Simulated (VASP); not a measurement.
All values below come from PBEsol GGA, VASP's PBE PAW potentials (set 64) (plane waves; VASP 6.6.1).

The input files of a VASP run:

KPOINTS:
```
Automatic
0
Gamma
  8 8 8
0 0 0
```

INCAR:
```
! general
SYSTEM   =  GaSb
PREC     =  Accurate
ENCUT    =  500
LREAL    =  .FALSE.
LASPH    =  .TRUE.

! electronic loop
EDIFF    =  1E-6
NELM     =  100
ALGO     =  Normal
LMAXMIX  =  4

! smearing
ISMEAR   =  0
SIGMA    =  0.05

! functional
GGA      =  PS

! ions
IBRION   =  2
NSW      =  40
ISIF     =  3
EDIFFG   =  -0.02
PSTRESS  =  200

! output
LWAVE    =  .FALSE.
LCHARG   =  .FALSE.
```

POSCAR:
```
GaSb
1
    0.0000000000     2.8350050349     2.8350050349
    2.8350050349    -0.0000000000     2.8350050349
    2.8350050349     2.8350050349     0.0000000000
Ga Sb
1 1
Direct
  1.0000000000   0.0000000000   0.0000000000
  0.2500000000   0.2500000000   0.2500000000
```

POTCAR, in this order: Ga_d Sb (PBE.64 set). Program: vasp_std.

The resulting files:

**OSZICAR**
```
       N       E                     dE             d eps       ncg     rms          rms(c)
DAV:   1     0.795882728127E+02    0.79588E+02   -0.89330E+03   778   0.180E+03
DAV:   2    -0.207145066858E+01   -0.81660E+02   -0.79352E+02   819   0.323E+02
DAV:   3    -0.762851952425E+01   -0.55571E+01   -0.54880E+01   909   0.729E+01
DAV:   4    -0.773055611006E+01   -0.10204E+00   -0.10200E+00   928   0.109E+01
DAV:   5    -0.773286911738E+01   -0.23130E-02   -0.23129E-02   949   0.139E+00    0.420E+00
DAV:   6    -0.761316447285E+01    0.11970E+00   -0.11283E-01  1003   0.737E+00    0.255E+00
DAV:   7    -0.756524173824E+01    0.47923E-01   -0.92940E-02   849   0.312E+00    0.460E-01
DAV:   8    -0.756558277032E+01   -0.34103E-03   -0.67096E-03   894   0.129E+00    0.198E-01
DAV:   9    -0.756577974913E+01   -0.19698E-03   -0.64450E-04   812   0.196E-01    0.735E-02
DAV:  10    -0.756575432700E+01    0.25422E-04   -0.27536E-05   939   0.484E-02    0.142E-02
DAV:  11    -0.756575970272E+01   -0.53757E-05   -0.10623E-05   884   0.219E-02    0.329E-03
DAV:  12    -0.756575980807E+01   -0.10535E-06   -0.42141E-07   547   0.101E-02
   1 F= -.18770876E+01 E0= -.18770876E+01  d E =-.187709E+01
```

File OUTCAR:
```
------------------------ aborting loop because EDIFF is reached ----------------------------------------
  FORCE on cell =-STRESS in cart. coord.  units (eV):
  Direction    XX          YY          ZZ          XY          YZ          ZX
  --------------------------------------------------------------------------------------
  Total        5.6627701      5.6627701      5.6627701     -0.0000000     -0.0000000      0.0000000
  in kB      199.0893440    199.0893440    199.0893440     -0.0000000     -0.0000000      0.0000000
  external PRESSURE =      -0.9106560 kB  Pullay stress =     200.0000000 kB
  volume of cell :       45.57
      direct lattice vectors                 reciprocal lattice vectors
     0.000000000  2.835005035  2.835005035    -0.176366530  0.176366530  0.176366530
     2.835005035  0.000000000  2.835005035     0.176366530 -0.176366530  0.176366530
     2.835005035  2.835005035  0.000000000     0.176366530  0.176366530 -0.176366530
  FREE ENERGIE OF THE ION-ELECTRON SYSTEM (eV)
  ---------------------------------------------------
  free  energy   TOTEN  =        -7.5657598081 eV

  energy  without entropy=       -7.5657598080  energy(sigma->0) =       -7.56575981
  enthalpy is  TOTEN    =        -1.8770875623 eV   P V=        5.6886722458

 reached required accuracy - stopping structural energy minimisation
```
(Selected blocks of OUTCAR.)

The compound is GaSb in the zinc blende structure. It was relaxed first under an external pressure of 20 GPa. Real GaSb turns into a denser phase well below this pressure, so the compressed zinc blende cell is a hypothetical one, held by its symmetry.
